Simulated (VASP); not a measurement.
# VCuSe3 (Pm-3m) in VASP: single point with PBEsol

Aim: the single point of VCuSe3 with PBEsol.

All numbers are computed with VASP 6.6.1; they aren't measurements. Logs are shortened: lines on timing, memory, paths and dates and some standing lists are left out, and cuts for length are marked.

**1. The cell of the first run**

The structure is cubic, space group Pm-3m (No. 221). Conventional cell: a = 5.040 Å, b = 5.040 Å, c = 5.040 Å, α = 90.00°, β = 90.00°, γ = 90.00°. Cu (site symmetry m-3m) has 12 Se at 3.56 Å and 8 V at 4.36 Å within 4.7 Å. Within 3.3 Å of V (site symmetry m-3m) lie 6 Se at 2.52 Å. Se (site symmetry 4/mmm) has 2 V at 2.52 Å within 3.3 Å.

**2. Single point, PBEsol**

Input file INCAR:

```
  PREC = Accurate
  ENCUT = 600
  EDIFF = 1E-6
  ISMEAR = 0
  SIGMA = 0.05
  LREAL = F
  LASPH = T
  NELM = 120
  ALGO = Normal
  ISIF = 2
  LWAVE = F
  LCHARG = F
  GGA = PS
  NBANDS = 29
  GGA_COMPAT = F
```

Input file KPOINTS:

```
Automatic mesh
0
Gamma
  4 4 4
```

Input file POSCAR:

```
VCuSe3
1.0
    5.0400000000      0.0000000000      0.0000000000
    0.0000000000      5.0400000000      0.0000000000
    0.0000000000      0.0000000000      5.0400000000
Cu V Se
1 1 3
Direct
    0.0000000000      0.0000000000      0.0000000000
    0.5000000000      0.5000000000      0.5000000000
    0.5000000000      0.5000000000      0.0000000000
    0.5000000000      0.0000000000      0.5000000000
    0.0000000000      0.5000000000      0.5000000000
```

Potentials or basis: VASP PAW PBE potentials, release 64 (Cu, V_sv, Se).

Launch:

```bash
cat potpaw_PBE.64/Cu/POTCAR potpaw_PBE.64/V_sv/POTCAR potpaw_PBE.64/Se/POTCAR > POTCAR
mpirun -np 1 vasp_std > vasp.out
```

OUTCAR:

```text
PREC = Accurate
   ENCUT = 600
   EDIFF = 1E-6
   ISMEAR = 0
   LREAL = F
   LASPH = T
   NELM = 120
   ISIF = 2
   GGA = PS

 ion  position               nearest neighbor table
   1  0.000  0.000  0.000-
   2  0.500  0.500  0.500-   3 2.52   4 2.52   5 2.52   3 2.52   4 2.52   5 2.52
   3  0.500  0.500  0.000-   2 2.52   2 2.52
   4  0.500  0.000  0.500-   2 2.52   2 2.52
   5  0.000  0.500  0.500-   2 2.52   2 2.52

  LATTYP: Found a simple cubic cell.
 ALAT       =     5.0400000000

  Lattice vectors:

 A1 = (   5.0400000000,   0.0000000000,   0.0000000000)
 A2 = (   0.0000000000,   5.0400000000,   0.0000000000)
 A3 = (   0.0000000000,   0.0000000000,   5.0400000000)

Analysis of symmetry for initial positions (statically):
=====================================================================
 Subroutine PRICEL returns:
 Original cell was already a primitive cell.

 Routine SETGRP: Setting up the symmetry group for a
 simple cubic supercell.

 Subroutine GETGRP returns: Found 48 space group operations
 (whereof 48 operations were pure point group operations)
 out of a pool of 48 trial point group operations.

The static configuration has the point symmetry O_h .

Analysis of symmetry for dynamics (positions and initial velocities):
=====================================================================
 Subroutine PRICEL returns:
 Original cell was already a primitive cell.

 Routine SETGRP: Setting up the symmetry group for a
 simple cubic supercell.

 Subroutine GETGRP returns: Found 48 space group operations
 (whereof 48 operations were pure point group operations)
 out of a pool of 48 trial point group operations.

The dynamic configuration has the point symmetry O_h .

 Subroutine INISYM returns: Found 48 space group operations
 (whereof 48 operations are pure point group operations),
 and found     1 'primitive' translations

----------------------------------------------------------------------------------------

                                     Primitive cell

  volume of cell :     128.0241

  direct lattice vectors                    reciprocal lattice vectors
     5.040000000  0.000000000  0.000000000     0.198412698  0.000000000  0.000000000
     0.000000000  5.040000000  0.000000000     0.000000000  0.198412698  0.000000000
     0.000000000  0.000000000  5.040000000     0.000000000  0.000000000  0.198412698

  length of vectors
     5.040000000  5.040000000  5.040000000     0.198412698  0.198412698  0.198412698

  position of ions in fractional coordinates (direct lattice)
     0.000000000  0.000000000  0.000000000
     0.500000000  0.500000000  0.500000000
     0.500000000  0.500000000  0.000000000
     0.500000000  0.000000000  0.500000000
     0.000000000  0.500000000  0.500000000

  ion indices of the primitive-cell ions
   primitive index   ion index
                 1           1
                 2           2
                 3           3
                 4           4
                 5           5

----------------------------------------------------------------------------------------

 KPOINTS: Automatic mesh

Automatic generation of k-mesh.
 Grid dimensions read from file:
 generate k-points for:    4    4    4

 Generating k-lattice:

  Cartesian coordinates                     Fractional coordinates (reciprocal lattice)
     0.049603175  0.000000000  0.000000000     0.250000000  0.000000000  0.000000000
     0.000000000  0.049603175  0.000000000     0.000000000  0.250000000  0.000000000
     0.000000000  0.000000000  0.049603175     0.000000000  0.000000000  0.250000000

  Length of vectors
     0.049603175  0.049603175  0.049603175

  Shift w.r.t. Gamma in fractional coordinates (k-lattice)
     0.000000000  0.000000000  0.000000000

 Subroutine IBZKPT returns following result:
 ===========================================

 Found     10 irreducible k-points:

 Following reciprocal coordinates:
            Coordinates               Weight
  0.000000  0.000000  0.000000      1.000000
  0.250000  0.000000  0.000000      6.000000
  0.500000  0.000000  0.000000      3.000000
  0.250000  0.250000  0.000000     12.000000
  0.500000  0.250000  0.000000     12.000000
  0.500000  0.500000  0.000000      3.000000
  0.250000  0.250000  0.250000      8.000000
  0.500000  0.250000  0.250000     12.000000
  0.500000  0.500000  0.250000      6.000000
  0.500000  0.500000  0.500000      1.000000
   k-points           NKPTS =     10   k-points in BZ     NKDIM =     10   number of bands    NBANDS=     29
   number of dos      NEDOS =    301   number of ions     NIONS =      5
   total plane-waves  NPLWV =  64000
   dimension x,y,z NGX =    40 NGY =   40 NGZ =   40
   dimension x,y,z NGXF=    80 NGYF=   80 NGZF=   80
   ions per type =               1   1   3
   NGX,Y,Z   is equivalent  to a cutoff of  13.19, 13.19, 13.19 a.u.
   NGXF,Y,Z  is equivalent  to a cutoff of  26.39, 26.39, 26.39 a.u.
 SYSTEM =  unknown system
   PREC   = accura    normal or accurate (medium, high low for compatibility)
   ISTART =      0    job   : 0-new  1-cont  2-samecut
   ICHARG =      2    charge: 1-file 2-atom 10-const
   ISPIN  =      1    spin polarized calculation?
   LNONCOLLINEAR =      F non collinear calculations
   LSORBIT =      F    spin-orbit coupling
   LASPH  =      T    aspherical Exc in radial PAW
   ENCUT  =  600.0 eV  44.10 Ry    6.64 a.u.  10.07 10.07 10.07*2*pi/ulx,y,z
   NELM   =    120;   NELMIN=  2; NELMDL= -5     # of ELM steps
   EDIFF  = 0.1E-05   stopping-criterion for ELM
   LREAL  =      F    real-space projection
   EDIFFG = 0.1E-04   stopping-criterion for IOM
   NSW    =      0    number of steps for IOM
   IBRION =     -1    ionic relax: 0-MD 1-quasi-New 2-CG
   NFREE  =      0    steps in history (QN), initial steepest desc. (CG)
   ISIF   =      2    stress and relaxation
   ISYM   =      2    0-nonsym 1-usesym 2-fastsym
   POTIM  = 0.5000    time-step for ionic-motion
   TEBEG  =    0.0;   TEEND  =   0.0 temperature during run
   PSTRESS=    0.0 pullay stress
   NELECT =      42.0000    total number of electrons
   NUPDOWN=      -1.0000    fix difference up-down
   EMIN   =  10.00;   EMAX   =-10.00  energy-range for DOS
   EFERMI =   0.00;   METHOD = LEGACY
   ISMEAR =     0;   SIGMA  =   0.05  broadening in eV -4-tet -1-fermi 0-gaus
   EFERMI_NEDOS =   21; number of points for ismear=-14 and -15
   IALGO  =     38    algorithm
   IMIX   =      4    mixing-type and parameters
     AMIX     =   0.40;   BMIX     =  1.00
     AMIX_MAG =   1.60;   BMIX_MAG =  1.00
  volume/ion in A,a.u.               =      25.60       172.79
  Fermi-wavevector in a.u.,A,eV,Ry     =   1.129087  2.133665 17.345215  1.274837
  Thomas-Fermi vector in A             =   2.265779
   LORBIT       =      0    0 simple, 1 ext, 2 COOP (PROOUT), +10 PAW based schemes
   GGA     = PS    functional components
   LHFCALC =     F    Hartree Fock is set to
   AEXX    =    0.0000 exact exchange contribution
   IVDW    =     0    specifies the selected vdW correction
   LEPSILON=     F    determine dielectric tensor
   LRPA    =     F    only Hartree local field effects (RPA)
 non-spin polarized calculation
 Gauss-broadening in eV      SIGMA  =   0.05
  energy-cutoff  :      600.00
  volume of cell :      128.02
 maximum number of plane-waves:      4337
   NGX = 21   NGY = 21   NGZ = 21

 number of electron      41.9999989 magnetization

 Free energy of the ion-electron system (eV)
  ---------------------------------------------------
  ext. energy  EPLUGINS =         0.00000000
  ---------------------------------------------------
  free energy    TOTEN  =       -23.18450727 eV

  energy without entropy =      -23.17864360  energy(sigma->0) =      -23.18157544

 E-fermi :   2.4372     XC(G=0):  -9.3178

 val. band max:        2.3934084977   @ k =   0.2500   0.2500   0.2500
 cond. band min:       2.4627523341   @ k =   0.5000   0.2500   0.2500
 fundamental gap:      0.0693438364
 Fermi energy:         2.4372362872

 k-point     1 :       0.0000    0.0000    0.0000
  band No.  band energies     occupation
      1     -62.3692      2.00000
      2     -36.3005      2.00000
      3     -36.3005      2.00000
      4     -36.3005      2.00000
      5     -10.8657      2.00000
      6      -9.4355      2.00000
[... 21 lines left out ...]
     28       6.8325      0.00000
     29       8.6355      0.00000

 k-point     2 :       0.2500    0.0000    0.0000
  band No.  band energies     occupation
      1     -62.3693      2.00000
      2     -36.3006      2.00000
      3     -36.3005      2.00000
      4     -36.3005      2.00000
      5     -10.6909      2.00000
      6      -9.5714      2.00000
[... 21 lines left out ...]
     28       7.5421      0.00000
     29       8.1455      0.00000

 k-point     3 :       0.5000    0.0000    0.0000
  band No.  band energies     occupation
      1     -62.3693      2.00000
      2     -36.3008      2.00000
      3     -36.3004      2.00000
      4     -36.3004      2.00000
      5     -10.4376      2.00000
      6      -9.7880      2.00000
[... 21 lines left out ...]
     28       6.2067      0.00000
     29       8.2466      0.00000

 k-point     4 :       0.2500    0.2500    0.0000
  band No.  band energies     occupation
      1     -62.3693      2.00000
      2     -36.3006      2.00000
      3     -36.3006      2.00000
      4     -36.3004      2.00000
      5     -10.5185      2.00000
      6      -9.5949      2.00000
[... 21 lines left out ...]
     28       7.3067      0.00000
     29       7.9258      0.00000

 k-point     5 :       0.5000    0.2500    0.0000
  band No.  band energies     occupation
      1     -62.3693      2.00000
      2     -36.3007      2.00000
      3     -36.3006      2.00000
      4     -36.3004      2.00000
      5     -10.2616      2.00000
      6      -9.7646      2.00000
[... 21 lines left out ...]
     28       7.1742      0.00000
     29       7.3996      0.00000

 k-point     6 :       0.5000    0.5000    0.0000
  band No.  band energies     occupation
      1     -62.3693      2.00000
      2     -36.3007      2.00000
      3     -36.3007      2.00000
      4     -36.3004      2.00000
      5      -9.9563      2.00000
      6      -9.7407      2.00000
[... 21 lines left out ...]
     28       6.7907      0.00000
     29       8.2100      0.00000

 k-point     7 :       0.2500    0.2500    0.2500
  band No.  band energies     occupation
      1     -62.3693      2.00000
      2     -36.3006      2.00000
      3     -36.3006      2.00000
      4     -36.3006      2.00000
      5     -10.3534      2.00000
      6      -9.5794      2.00000
[... 21 lines left out ...]
     28       6.6656      0.00000
     29       8.6177      0.00000

 k-point     8 :       0.5000    0.2500    0.2500
  band No.  band energies     occupation
      1     -62.3693      2.00000
      2     -36.3007      2.00000
      3     -36.3005      2.00000
      4     -36.3005      2.00000
      5     -10.1037      2.00000
      6      -9.7431      2.00000
[... 21 lines left out ...]
     28       7.6452      0.00000
     29       7.8187      0.00000

 k-point     9 :       0.5000    0.5000    0.2500
  band No.  band energies     occupation
      1     -62.3693      2.00000
      2     -36.3006      2.00000
      3     -36.3006      2.00000
      4     -36.3005      2.00000
      5      -9.8340      2.00000
      6      -9.7212      2.00000
[... 21 lines left out ...]
     28       8.3693      0.00000
     29       8.7584      0.00000

 k-point    10 :       0.5000    0.5000    0.5000
  band No.  band energies     occupation
      1     -62.3693      2.00000
      2     -36.3006      2.00000
      3     -36.3006      2.00000
      4     -36.3006      2.00000
      5      -9.7014      2.00000
      6      -9.7014      2.00000
[... 21 lines left out ...]
     28       8.6285      0.00000
     29       8.6285      0.00000

------------------------ aborting loop because EDIFF is reached ----------------------------------------

  FORCE on cell =-STRESS in cart. coord.  units (eV):
  Direction    XX          YY          ZZ          XY          YZ          ZX
  --------------------------------------------------------------------------------------
  -------------------------------------------------------------------------------------
  Total       -7.5403304     -7.5403304     -7.5403304      0.0000000      0.0000000     -0.0000000
  in kB      -94.3646534    -94.3646534    -94.3646534      0.0000000      0.0000000     -0.0000000
  external PRESSURE =     -94.3646534 kB  Pullay stress =       0.0000000 kB

 VOLUME and BASIS-vectors are now :
 -----------------------------------------------------------------------------
  energy-cutoff  :      600.00
  volume of cell :      128.02
      direct lattice vectors                 reciprocal lattice vectors
     5.040000000  0.000000000  0.000000000     0.198412698  0.000000000  0.000000000
     0.000000000  5.040000000  0.000000000     0.000000000  0.198412698  0.000000000
     0.000000000  0.000000000  5.040000000     0.000000000  0.000000000  0.198412698

 POSITION                                       TOTAL-FORCE (eV/Angst)
 -----------------------------------------------------------------------------------
      0.00000      0.00000      0.00000         0.000000      0.000000      0.000000
      2.52000      2.52000      2.52000         0.000000      0.000000      0.000000
      2.52000      2.52000      0.00000         0.000000      0.000000      0.000000
      2.52000      0.00000      2.52000         0.000000      0.000000      0.000000
      0.00000      2.52000      2.52000         0.000000      0.000000      0.000000
 -----------------------------------------------------------------------------------
    total drift:                               -0.000000      0.000000     -0.000000

  FREE ENERGIE OF THE ION-ELECTRON SYSTEM (eV)
  ---------------------------------------------------
  free  energy   TOTEN  =       -23.1845072669 eV

  energy  without entropy=      -23.1786436043  energy(sigma->0) =      -23.18157544
```

Run time: 66 s. Hardware: 1 thread of Intel Xeon (Emerald Rapids), shared host; peak memory 0.27 GiB.

Results:

```
Free energy            : -23.1845 eV
Pressure               : -9.4 GPa
Band gap on the k mesh : zero (bands 21 and 22 overlap by 0.93 eV)
```

Caveat: the cell stands under tension; the PAW data sets were made with another functional, which shifts forces and pressure a little; the run has no spin polarisation. With open d or f shells a metallic result of PBEsol can be an artefact of self-interaction; +U or a hybrid may open a gap.

The gap in the log of VASP goes by the Fermi energy; the results here count the filled bands.